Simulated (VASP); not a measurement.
Calculation: PBE GGA, VASP's PBE PAW potentials (set 64) (plane waves; VASP).

VASP input:

File KPOINTS:
```
Automatic mesh
0
Gamma
4 4 1
0 0 0
```

**POSCAR**
```
Ag slab of Ge/Ag
1
    8.0016200000     0.0000000000     0.0000000000
   -4.0008100000     6.9296060000     0.0000000000
    0.0000000000     0.0000000000    22.0840880000
Ag
28
Direct
  0.0000000000   0.0000000000   0.3396110000
  0.2380950000   0.0476190000   0.4465370000
  0.1904760000   0.2380950000   0.5534630000
  0.0000000000   0.0000000000   0.6603890000
  0.1428570000   0.4285710000   0.3396110000
  0.3809520000   0.4761900000   0.4465370000
  0.3333330000   0.6666670000   0.5534630000
  0.1428570000   0.4285710000   0.6603890000
  0.2857140000   0.8571430000   0.3396110000
  0.5238100000   0.9047620000   0.4465370000
  0.4761900000   0.0952380000   0.5534630000
  0.2857140000   0.8571430000   0.6603890000
  0.4285710000   0.2857140000   0.3396110000
  0.6666670000   0.3333330000   0.4465370000
  0.6190480000   0.5238100000   0.5534630000
  0.4285710000   0.2857140000   0.6603890000
  0.5714290000   0.7142860000   0.3396110000
  0.8095240000   0.7619050000   0.4465370000
  0.7619050000   0.9523810000   0.5534630000
  0.5714290000   0.7142860000   0.6603890000
  0.7142860000   0.1428570000   0.3396110000
  0.9523810000   0.1904760000   0.4465370000
  0.9047620000   0.3809520000   0.5534630000
  0.7142860000   0.1428570000   0.6603890000
  0.8571430000   0.5714290000   0.3396110000
  0.0952380000   0.6190480000   0.4465370000
  0.0476190000   0.8095240000   0.5534630000
  0.8571430000   0.5714290000   0.6603890000
```

INCAR:
```
! general
SYSTEM =Ag slab of Ge/Ag
PREC   =Normal
ENCUT  =350   ! plane-wave cut-off (eV)
LREAL  =Auto   ! projection in real space or not
LASPH  =.True.   ! aspherical one-centre terms
SYMPREC=1E-4

! electronic loop
EDIFF  =1E-5
NELM   =100   ! most electronic steps
NELMIN =4
ALGO   =Normal   ! blocked Davidson
LMAXMIX=4   ! l cut-off of mixed one-centre charges

! smearing
ISMEAR =1
SIGMA  =0.1   ! width (eV)

! functional
GGA    =PE   ! PBE

! ions
IBRION =2   ! conjugate gradients
NSW    =70   ! most ionic steps
ISIF   =2   ! forces and stress, cell fixed
EDIFFG =-0.03   ! ionic stop

! output
LWAVE  =.True.
LCHARG =.False.

! other
LDIPOL =.True.
IDIPOL =3
DIPOL  =0.5 0.5 0.5
```

POTCAR, in this order: Ag (PBE.64 set). Program: vasp_std.

Output of the run:

### OUTCAR
```
 ion  position               nearest neighbor table
   1  0.000  0.000  0.340-  18 2.94  22 2.94   2 2.94   5 3.02  25 3.02  17 3.02  13 3.02   9 3.02
                            21 3.02
   2  0.238  0.048  0.447-  27 2.94  13 2.94   9 2.94   3 2.94  11 2.94   1 2.94  26 3.02   6 3.02
                            18 3.02  22 3.02  14 3.02  10 3.02
   3  0.190  0.238  0.553-   4 2.94   6 2.94   8 2.94   2 2.94  22 2.94  16 2.94  27 3.02  19 3.02
                            23 3.02  11 3.02   7 3.02  15 3.02
   4  0.000  0.000  0.660-   3 2.94  27 2.94  19 2.94   8 3.02  28 3.02  16 3.02  20 3.02  12 3.02
                            24 3.02
   5  0.143  0.429  0.340-  22 2.94   6 2.94  26 2.94   1 3.02  21 3.02  13 3.02  25 3.02   9 3.02
                            17 3.02
   6  0.381  0.476  0.447-   3 2.94  13 2.94   5 2.94  15 2.94  17 2.94   7 2.94   2 3.02  22 3.02
                            10 3.02  26 3.02  18 3.02  14 3.02
   7  0.333  0.667  0.553-  12 2.94  26 2.94  10 2.94   8 2.94   6 2.94  20 2.94  11 3.02  27 3.02
                            23 3.02  19 3.02   3 3.02  15 3.02
   8  0.143  0.429  0.660-   3 2.94  23 2.94   7 2.94   4 3.02  24 3.02  16 3.02  28 3.02  12 3.02
                            20 3.02
   9  0.286  0.857  0.340-  26 2.94   2 2.94  10 2.94  13 3.02  25 3.02   1 3.02  21 3.02   5 3.02
                            17 3.02
  10  0.524  0.905  0.447-  21 2.94  17 2.94  19 2.94   7 2.94  11 2.94   9 2.94  14 3.02  22 3.02
                            18 3.02   6 3.02  26 3.02   2 3.02
  11  0.476  0.095  0.553-  12 2.94  16 2.94   2 2.94  14 2.94  10 2.94  24 2.94   7 3.02  27 3.02
                             3 3.02  15 3.02  23 3.02  19 3.02
  12  0.286  0.857  0.660-  11 2.94   7 2.94  27 2.94  16 3.02  28 3.02   4 3.02  24 3.02   8 3.02
                            20 3.02
  13  0.429  0.286  0.340-   2 2.94   6 2.94  14 2.94   9 3.02   1 3.02   5 3.02  17 3.02  25 3.02
                            21 3.02
  14  0.667  0.333  0.447-  21 2.94  23 2.94  11 2.94  25 2.94  15 2.94  13 2.94  10 3.02  22 3.02
                            26 3.02   2 3.02  18 3.02   6 3.02
  15  0.619  0.524  0.553-  18 2.94  20 2.94  28 2.94   6 2.94  16 2.94  14 2.94  19 3.02  27 3.02
                            11 3.02  23 3.02   3 3.02   7 3.02
  16  0.429  0.286  0.660-  11 2.94   3 2.94  15 2.94  12 3.02   4 3.02   8 3.02  20 3.02  28 3.02
                            24 3.02
  17  0.571  0.714  0.340-  10 2.94  18 2.94   6 2.94  21 3.02   1 3.02  25 3.02  13 3.02   5 3.02
                             9 3.02
  18  0.810  0.762  0.447-   1 2.94  15 2.94  25 2.94  19 2.94  27 2.94  17 2.94  22 3.02   2 3.02
                            26 3.02  10 3.02  14 3.02   6 3.02
  19  0.762  0.952  0.553-  22 2.94  20 2.94  24 2.94  18 2.94  10 2.94   4 2.94  23 3.02  15 3.02
                             3 3.02  27 3.02   7 3.02  11 3.02
  20  0.571  0.714  0.660-  19 2.94  15 2.94   7 2.94  24 3.02   4 3.02  28 3.02  16 3.02   8 3.02
                            12 3.02
  21  0.714  0.143  0.340-  10 2.94  14 2.94  22 2.94  17 3.02   5 3.02   1 3.02   9 3.02  25 3.02
                            13 3.02
  22  0.952  0.190  0.447-  19 2.94   5 2.94   1 2.94  23 2.94   3 2.94  21 2.94  18 3.02   6 3.02
                            10 3.02   2 3.02  14 3.02  26 3.02
  23  0.905  0.381  0.553-  24 2.94  22 2.94   8 2.94  14 2.94  26 2.94  28 2.94  19 3.02   3 3.02
                             7 3.02  11 3.02  15 3.02  27 3.02
  24  0.714  0.143  0.660-  23 2.94  19 2.94  11 2.94  20 3.02   8 3.02   4 3.02  12 3.02  28 3.02
                            16 3.02
  25  0.857  0.571  0.340-  18 2.94  26 2.94  14 2.94   1 3.02   9 3.02  17 3.02   5 3.02  21 3.02
                            13 3.02
  26  0.095  0.619  0.447-   9 2.94  27 2.94  25 2.94   7 2.94  23 2.94   5 2.94   2 3.02  18 3.02
                            14 3.02  10 3.02   6 3.02  22 3.02
  27  0.048  0.810  0.553-   2 2.94  28 2.94   4 2.94  26 2.94  18 2.94  12 2.94   3 3.02  15 3.02
                            11 3.02  19 3.02   7 3.02  23 3.02
  28  0.857  0.571  0.660-  27 2.94  15 2.94  23 2.94   4 3.02  12 3.02  20 3.02   8 3.02  24 3.02
                            16 3.02
  LATTYP: Found a hexagonal cell.
 ALAT       =     8.0016200000
 C/A-ratio  =     2.7599521097
 Subroutine PRICEL returns following result:
  LATTYP: Found a hexagonal cell.
 ALAT       =     3.0243249816
 C/A-ratio  =     7.3021544094
 Subroutine GETGRP returns: Found  6 space group operations
The static configuration has the point symmetry S_6 .
The dynamic configuration has the point symmetry S_6 .
 Subroutine INISYM returns: Found  6 space group operations
 Subroutine IBZKPT returns following result:
 Found      4 irreducible k-points:

 Following reciprocal coordinates:
            Coordinates               Weight
  0.000000  0.000000  0.000000      1.000000
  0.250000  0.000000  0.000000      6.000000
...
```

**OSZICAR**
```
       N       E                     dE             d eps       ncg     rms          rms(c)
DAV:   1     0.160467609225E+04    0.16047E+04   -0.11668E+05  1504   0.107E+03
DAV:   2    -0.444349110727E+01   -0.16091E+04   -0.15187E+04  1632   0.265E+02
DAV:   3    -0.746239836390E+02   -0.70180E+02   -0.68458E+02  1600   0.514E+01
DAV:   4    -0.758561906188E+02   -0.12322E+01   -0.12283E+01  1656   0.693E+00
DAV:   5    -0.758842325181E+02   -0.28042E-01   -0.28035E-01  1656   0.103E+00    0.194E+01
DAV:   6    -0.707057116826E+02    0.51785E+01   -0.20229E+01  1536   0.138E+01    0.133E+01
DAV:   7    -0.705804210389E+02    0.12529E+00   -0.36061E-01  1536   0.123E+00    0.805E+00
DAV:   8    -0.705222143958E+02    0.58207E-01   -0.47736E-02  1552   0.661E-01    0.184E-01
DAV:   9    -0.705220765622E+02    0.13783E-03   -0.36604E-03  1600   0.200E-01    0.141E-01
DAV:  10    -0.705218448922E+02    0.23167E-03   -0.25988E-04  1576   0.409E-02    0.799E-02
DAV:  11    -0.705214752150E+02    0.36968E-03   -0.41372E-04  1520   0.463E-02    0.238E-02
DAV:  12    -0.705215433210E+02   -0.68106E-04   -0.48096E-05  1224   0.234E-02    0.187E-02
DAV:  13    -0.705217608082E+02   -0.21749E-03   -0.13743E-04  1448   0.189E-02    0.731E-03
DAV:  14    -0.705219043572E+02   -0.14355E-03   -0.22918E-05   944   0.914E-03    0.666E-03
DAV:  15    -0.705220142757E+02   -0.10992E-03   -0.10801E-05   952   0.605E-03    0.282E-03
DAV:  16    -0.705221360720E+02   -0.12180E-03   -0.89735E-06   912   0.314E-03    0.214E-03
DAV:  17    -0.705222233658E+02   -0.87294E-04   -0.25449E-06   896   0.199E-03    0.990E-04
DAV:  18    -0.705222671734E+02   -0.43808E-04   -0.85497E-07   864   0.878E-04    0.575E-04
DAV:  19    -0.705222936386E+02   -0.26465E-04   -0.12782E-06   864   0.832E-04    0.225E-04
DAV:  20    -0.705222953499E+02   -0.17112E-05   -0.81622E-08   856   0.354E-04
   1 F= -.70522295E+02 E0= -.70522884E+02  d E =-.705223E+02
       N       E                     dE             d eps       ncg     rms          rms(c)
DAV:   1    -0.705293359513E+02   -0.70423E-02   -0.31478E+00  1480   0.365E+00    0.885E-02
DAV:   2    -0.705312442746E+02   -0.19083E-02   -0.19409E-02  1512   0.443E-01    0.669E-02
DAV:   3    -0.705312186398E+02    0.25635E-04   -0.33564E-04  1560   0.550E-02    0.479E-02
DAV:   4    -0.705312093252E+02    0.93146E-05   -0.70801E-05  1464   0.236E-02
   2 F= -.70531209E+02 E0= -.70532035E+02  d E =-.891398E-02
       N       E                     dE             d eps       ncg     rms          rms(c)
DAV:   1    -0.705299877041E+02    0.12309E-02   -0.28348E+01  1472   0.110E+01    0.288E-01
DAV:   2    -0.705472491540E+02   -0.17261E-01   -0.17655E-01  1496   0.134E+00    0.198E-01
DAV:   3    -0.705470753234E+02    0.17383E-03   -0.31618E-03  1544   0.177E-01    0.137E-01
DAV:   4    -0.705469092136E+02    0.16611E-03   -0.59720E-04  1496   0.721E-02    0.446E-02
DAV:   5    -0.705469273332E+02   -0.18120E-04   -0.99700E-05  1504   0.267E-02    0.143E-02
DAV:   6    -0.705469204762E+02    0.68570E-05   -0.12644E-05   848   0.843E-03
   3 F= -.70546920E+02 E0= -.70547717E+02  d E =-.246251E-01
       N       E                     dE             d eps       ncg     rms          rms(c)
DAV:   1    -0.704704986023E+02    0.76429E-01   -0.11370E+02  1472   0.220E+01    0.659E-01
DAV:   2    -0.705404414561E+02   -0.69943E-01   -0.72009E-01  1520   0.272E+00    0.407E-01
DAV:   3    -0.705394394036E+02    0.10021E-02   -0.14061E-02  1512   0.414E-01    0.270E-01
DAV:   4    -0.705386792472E+02    0.76016E-03   -0.23356E-03  1512   0.151E-01    0.940E-02
DAV:   5    -0.705387221256E+02   -0.42878E-04   -0.45109E-04  1536   0.588E-02    0.274E-02
DAV:   6    -0.705386992351E+02    0.22890E-04   -0.61284E-05  1496   0.219E-02    0.145E-02
DAV:   7    -0.705387097420E+02   -0.10507E-04   -0.16259E-05   904   0.893E-03    0.321E-03
DAV:   8    -0.705387155225E+02   -0.57804E-05   -0.18956E-06   880   0.461E-03
   4 F= -.70538716E+02 E0= -.70538258E+02  d E =-.164202E-01
       N       E                     dE             d eps       ncg     rms          rms(c)
DAV:   1    -0.705244412878E+02    0.14268E-01   -0.45435E+01  1472   0.139E+01    0.315E-01
DAV:   2    -0.705511581729E+02   -0.26717E-01   -0.27553E-01  1496   0.169E+00    0.301E-01
DAV:   3    -0.705509800822E+02    0.17809E-03   -0.50159E-03  1528   0.218E-01    0.225E-01
DAV:   4    -0.705504171755E+02    0.56291E-03   -0.92498E-04  1520   0.802E-02    0.107E-01
DAV:   5    -0.705504380855E+02   -0.20910E-04   -0.56081E-04  1496   0.563E-02    0.339E-02
DAV:   6    -0.705504200956E+02    0.17990E-04   -0.32376E-05  1232   0.141E-02    0.174E-02
DAV:   7    -0.705504198600E+02    0.23558E-06   -0.24213E-05   912   0.119E-02
   5 F= -.70550420E+02 E0= -.70550779E+02  d E =-.281245E-01
       N       E                     dE             d eps       ncg     rms          rms(c)
DAV:   1    -0.705527855239E+02   -0.23654E-02   -0.11878E+01  1472   0.731E+00    0.182E-01
DAV:   2    -0.705594040922E+02   -0.66186E-02   -0.66629E-02  1480   0.847E-01    0.112E-01
DAV:   3    -0.705592794225E+02    0.12467E-03   -0.11184E-03  1560   0.110E-01    0.854E-02
DAV:   4    -0.705592359276E+02    0.43495E-04   -0.33711E-04  1496   0.514E-02    0.129E-02
DAV:   5    -0.705592394588E+02   -0.35312E-05   -0.12548E-05   872   0.113E-02
   6 F= -.70559239E+02 E0= -.70559744E+02  d E =-.881960E-02
       N       E                     dE             d eps       ncg     rms          rms(c)
DAV:   1    -0.705257788158E+02    0.33457E-01   -0.65809E+01  1472   0.172E+01    0.464E-01
DAV:   2    -0.705626132176E+02   -0.36834E-01   -0.37066E-01  1496   0.199E+00    0.262E-01
DAV:   3    -0.705618647498E+02    0.74847E-03   -0.63323E-03  1552   0.264E-01    0.198E-01
DAV:   4    -0.705615419705E+02    0.32278E-03   -0.18598E-03  1512   0.127E-01    0.274E-02
DAV:   5    -0.705615396856E+02    0.22849E-05   -0.77368E-05  1520   0.273E-02
   7 F= -.70561540E+02 E0= -.70562073E+02  d E =-.111198E-01
       N       E                     dE             d eps       ncg     rms          rms(c)
DAV:   1    -0.705574200149E+02    0.41220E-02   -0.11798E+01  1472   0.729E+00    0.176E-01
DAV:   2    -0.705638904381E+02   -0.64704E-02   -0.65357E-02  1480   0.842E-01    0.123E-01
DAV:   3    -0.705637398691E+02    0.15057E-03   -0.10751E-03  1552   0.105E-01    0.937E-02
DAV:   4    -0.705636574645E+02    0.82405E-04   -0.43953E-04  1512   0.547E-02    0.133E-02
DAV:   5    -0.705636574836E+02   -0.19081E-07   -0.12926E-05   888   0.117E-02
   8 F= -.70563657E+02 E0= -.70564226E+02  d E =-.132376E-01
```

### OUTCAR
```
------------------------ aborting loop because EDIFF is reached ----------------------------------------
  FORCE on cell =-STRESS in cart. coord.  units (eV):
  Direction    XX          YY          ZZ          XY          YZ          ZX
  --------------------------------------------------------------------------------------
  Total      -22.6012217    -22.6012204     -3.7036621     -0.0000003      0.0000000     -0.0000000
  in kB      -29.5717185    -29.5717168     -4.8459174     -0.0000004      0.0000000     -0.0000000
  external PRESSURE =     -21.3297842 kB  Pullay stress =       0.0000000 kB
  volume of cell :     1224.52
      direct lattice vectors                 reciprocal lattice vectors
     8.001620000  0.000000000  0.000000000     0.124974693  0.072154174  0.000000000
    -4.000810000  6.929606000  0.000000000     0.000000000  0.144308349  0.000000000
     0.000000000  0.000000000 22.084088000     0.000000000  0.000000000  0.045281471
 POSITION                                       TOTAL-FORCE (eV/Angst)
 -----------------------------------------------------------------------------------
      0.00000      0.00000      7.55302        -0.000000      0.000000      0.003252
      1.71463      0.32998      9.87790        -0.000000      0.000000     -0.004532
      0.57154      1.64990     12.20619         0.000000      0.000000      0.004532
      0.00000      0.00000     14.53107         0.000000     -0.000000     -0.003252
     -0.57154      2.96983      7.55302        -0.000000      0.000000      0.003252
      1.14309      3.29981      9.87790        -0.000000     -0.000000     -0.004532
     -0.00000      4.61974     12.20619         0.000000     -0.000000      0.004532
     -0.57154      2.96983     14.53107         0.000000     -0.000000     -0.003252
     -1.14309      5.93966      7.55302        -0.000000      0.000000      0.003252
      0.57155      6.26964      9.87790        -0.000000     -0.000000     -0.004532
      3.42926      0.65996     12.20619         0.000000      0.000000      0.004532
     -1.14309      5.93966     14.53107         0.000000      0.000000     -0.003252
      2.28617      1.97989      7.55302        -0.000000      0.000000      0.003252
      4.00081      2.30987      9.87790        -0.000000      0.000000     -0.004532
      2.85772      3.62980     12.20619         0.000000      0.000000      0.004532
      2.28617      1.97989     14.53107         0.000000     -0.000000     -0.003252
      1.71464      4.94972      7.55302        -0.000000      0.000000      0.003252
      3.42927      5.27970      9.87790        -0.000000     -0.000000     -0.004532
      2.28618      6.59963     12.20619         0.000000     -0.000000      0.004532
      1.71464      4.94972     14.53107         0.000000     -0.000000     -0.003252
      5.14390      0.98994      7.55302        -0.000000      0.000000      0.003252
      6.85853      1.31992      9.87790        -0.000000      0.000000     -0.004532
      5.71545      2.63985     12.20619         0.000000     -0.000000      0.004532
      5.14390      0.98994     14.53107         0.000000      0.000000     -0.003252
      4.57235      3.95978      7.55302        -0.000000      0.000000      0.003252
     -1.71464      4.28976      9.87790        -0.000000     -0.000000     -0.004532
     -2.85772      5.60968     12.20619         0.000000     -0.000000      0.004532
      4.57235      3.95978     14.53107         0.000000      0.000000     -0.003252
 -----------------------------------------------------------------------------------
    total drift:                                0.000000     -0.000000     -0.000000
  FREE ENERGIE OF THE ION-ELECTRON SYSTEM (eV)
  ---------------------------------------------------
  free  energy   TOTEN  =       -70.5636574836 eV

  energy  without entropy=      -70.5653637807  energy(sigma->0) =      -70.56422625

 reached required accuracy - stopping structural energy minimisation
```
(Selected blocks of OUTCAR.)

CONTCAR:
```
Ag slab of Ge/Ag
   1.00000000000000
     8.0016200000000008    0.0000000000000000    0.0000000000000000
    -4.0008100000000004    6.9296059999999997    0.0000000000000000
     0.0000000000000000    0.0000000000000000   22.0840880000000013
  Ag
    28
Direct
     0.0000000000000000    0.0000000000000000    0.3420118793861495
     0.2380950000000013    0.0476189999999974    0.4472857570667649
     0.1904759999999968    0.2380950000000013    0.5527142429332350
     0.0000000000000000    0.0000000000000000    0.6579881206138505
     0.1428569999999993    0.4285709999999980    0.3420118793861495
     0.3809520000000006    0.4761900000000026    0.4472857570667649
     0.3333330000000032    0.6666669999999968    0.5527142429332350
     0.1428569999999993    0.4285709999999980    0.6579881206138505
     0.2857139999999987    0.8571430000000007    0.3420118793861495
     0.5238099999999974    0.9047619999999981    0.4472857570667649
     0.4761900000000026    0.0952380000000019    0.5527142429332350
     0.2857139999999987    0.8571430000000007    0.6579881206138505
     0.4285709999999980    0.2857139999999987    0.3420118793861495
     0.6666669999999968    0.3333330000000032    0.4472857570667649
     0.6190479999999994    0.5238099999999974    0.5527142429332350
     0.4285709999999980    0.2857139999999987    0.6579881206138505
     0.5714290000000020    0.7142860000000013    0.3420118793861495
     0.8095240000000032    0.7619049999999987    0.4472857570667649
     0.7619049999999987    0.9523810000000026    0.5527142429332350
     0.5714290000000020    0.7142860000000013    0.6579881206138505
     0.7142860000000013    0.1428569999999993    0.3420118793861495
     0.9523810000000026    0.1904759999999968    0.4472857570667649
     0.9047619999999981    0.3809520000000006    0.5527142429332350
     0.7142860000000013    0.1428569999999993    0.6579881206138505
     0.8571430000000007    0.5714290000000020    0.3420118793861495
     0.0952380000000019    0.6190479999999994    0.4472857570667649
     0.0476189999999974    0.8095240000000032    0.5527142429332350
     0.8571430000000007    0.5714290000000020    0.6579881206138505
```

The cell is a thin slab with vacuum, built from Ag (fcc) and stretched in plane to fit a Ge/Ag contact: in-plane neighbours are 3.02 Å apart, against 2.94 Å between layers at the start. The cell was held fixed, so the in-plane stress remains, and the energy and layer spacings are those of strained silver, not of a free Ag surface.
